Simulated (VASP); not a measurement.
OSZICAR of a VASP run on Rh (space group Fm-3m):

**OSZICAR**
```
       N       E                     dE             d eps       ncg     rms          rms(c)
DAV:   1     0.725531919910E+02    0.72553E+02   -0.70472E+03  4195   0.988E+02
DAV:   2    -0.687257974408E+01   -0.79426E+02   -0.75942E+02  4172   0.297E+02
DAV:   3    -0.772128637974E+01   -0.84871E+00   -0.84644E+00  4631   0.352E+01
DAV:   4    -0.772555960983E+01   -0.42732E-02   -0.42728E-02  4334   0.247E+00
DAV:   5    -0.772562005477E+01   -0.60445E-04   -0.60444E-04  4573   0.262E-01    0.107E+01
DAV:   6    -0.726504519576E+01    0.46057E+00   -0.10268E+00  4181   0.151E+01    0.395E+00
DAV:   7    -0.724471517011E+01    0.20330E-01   -0.24156E-02  4523   0.202E+00    0.180E+00
DAV:   8    -0.724089970101E+01    0.38155E-02   -0.34668E-03  4160   0.948E-01    0.202E-01
DAV:   9    -0.724078610615E+01    0.11359E-03   -0.66049E-05  4658   0.125E-01    0.148E-02
DAV:  10    -0.724078846185E+01   -0.23557E-05   -0.17982E-06  4325   0.168E-02    0.180E-03
DAV:  11    -0.724078841412E+01    0.47732E-07   -0.13670E-07  4619   0.531E-03    0.722E-04
DAV:  12    -0.724078827592E+01    0.13820E-06   -0.60186E-09  2566   0.129E-03    0.800E-05
DAV:  13    -0.724078828198E+01   -0.60586E-08   -0.22902E-10  2215   0.188E-04
   1 F= -.72407883E+01 E0= -.72376468E+01  d E =-.628300E-02
 Linear response reoptimize wavefunctions
DAV:   1    -0.724078828625E+01   -0.42755E-08   -0.60038E-11  2380   0.107E-04
DAV:   2    -0.724078828626E+01   -0.12278E-10   -0.96086E-12  2149   0.313E-05
 Linear response DOF=           1
 Linear response progress:
  Degree of freedom:   1/  1
       N       E                     dE             d eps       ncg     rms          rms(c)
RMM:   1    -0.343902412545E+00   -0.34390E+00    0.25379E+01 10335   0.106E+02
RMM:   2    -0.470948813632E+00   -0.12705E+00   -0.13440E-01 15519   0.434E+00    0.128E-01
RMM:   3    -0.469791541441E+00    0.11573E-02   -0.23843E-03 16375   0.441E-01    0.623E-02
RMM:   4    -0.468355661184E+00    0.14359E-02   -0.40886E-04 17809   0.211E-01    0.173E-02
RMM:   5    -0.468106069803E+00    0.24959E-03   -0.38100E-05 19166   0.518E-02    0.648E-03
RMM:   6    -0.468035444838E+00    0.70625E-04   -0.50488E-06 18284   0.173E-02    0.832E-04
RMM:   7    -0.468049915617E+00   -0.14471E-04   -0.15591E-06 18868   0.514E-03    0.529E-04
RMM:   8    -0.468060904653E+00   -0.10989E-04   -0.89178E-07 18285   0.181E-03    0.104E-04
RMM:   9    -0.468063265617E+00   -0.23610E-05   -0.11519E-06 18378   0.778E-04    0.407E-05
RMM:  10    -0.468063154458E+00    0.11116E-06   -0.84636E-07 18508   0.373E-04    0.642E-06
RMM:  11    -0.468063041108E+00    0.11335E-06   -0.56190E-07 19478   0.199E-04    0.315E-06
RMM:  12    -0.468063128485E+00   -0.87378E-07   -0.38262E-07 18331   0.122E-04    0.281E-06
RMM:  13    -0.468063136846E+00   -0.83611E-08   -0.27251E-07 16411   0.839E-05    0.148E-06
RMM:  14    -0.468063134422E+00    0.24238E-08   -0.19367E-07 11584   0.618E-05    0.205E-06
RMM:  15    -0.468063124970E+00    0.94522E-08   -0.14231E-07  9817   0.497E-05    0.236E-06
RMM:  16    -0.468063126329E+00   -0.13584E-08   -0.10653E-07  8045   0.419E-05    0.249E-06
RMM:  17    -0.468063131696E+00   -0.53676E-08   -0.77241E-08  8067   0.370E-05    0.239E-06
 Linear response finished
```

Problem. Which electronic solver shows in the log?

Solution. The ground state is solved by blocked Davidson (DAV lines), as the INCAR's ALGO = Normal asks. The RMM lines after it belong to the linear-response part (IBRION = 8), not to a switch of ALGO to Fast or VeryFast.

Problem. Can the final energy be trusted as converged?

Solution. Only as far as self-consistency goes: the ground-state energy, F = -7.2407883 eV, settled to within EDIFF = 1E-8 eV, well before the limit of NELM = 100 steps. Whether it is converged with the cutoff (300 eV) and the k-mesh (12×12×12) can't be told from this one log (PBE GGA, plane waves, VASP's PBE PAW potentials (set 64)).

The structure comes from a computed database's Rh entry; how it stands against other phases isn't given here. The cell was scaled from that entry's and not relaxed at this level. The run is one of a series of settings (EDIFF = 1E-8, IBRION = 8, LEPSILON = .FALSE., NSW = 1 against the base run), some of them coarse on purpose.
